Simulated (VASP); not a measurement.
Input:

```
CELL_PARAMETERS angstrom
      0.00000     2.10629     2.10629
      2.10629     0.00000     2.10629
      2.10629     2.10629     0.00000
ATOMIC_POSITIONS crystal
  Ni 0.00000 0.00000 0.00000
  O  0.50000 0.50000 0.50000
```

Computed with HSE06 screened hybrid, VASP's PBE PAW potentials (set 64) (plane waves; VASP). Numerical set-up: 500 eV cut-off, 8×8×8 Γ-centred mesh, Gaussian smearing of 0.050 eV, potentials Ni O.

The run has a spin-polarised start. The cell holds one Ni atom, so the order is ferromagnetic. NiO's ground state is antiferromagnetic, which this cell can't hold.

**Question.** What does the run give for the cell moment, energy per atom (σ→0), pressure, band gap (over the mesh, the named points and PBE's band edges) with the smallest direct gap where there is one?

**Answer.** 
```yaml
band gap (over the mesh, the named points and PBE's band edges): 3.07 eV
smallest direct gap (over the mesh, the named points and PBE's band edges): 4.12 eV
cell_moment: 2.00 μB
energy per atom (σ→0): -8.162 eV/atom
pressure: -2.47 GPa
```

**Question.** Give the moment on each site (PAW-sphere projection).

**Answer.** 
```csv
site,moment (μB)
Ni1,1.74
O2,0.23
```

Total energies compare only between runs with the same potentials, cut-off and functional.

The structure comes from a computed database's NiO entry (Fm-3m); how it stands against other phases isn't given here. It was relaxed first with PBE, not HSE06, so some pressure remains.
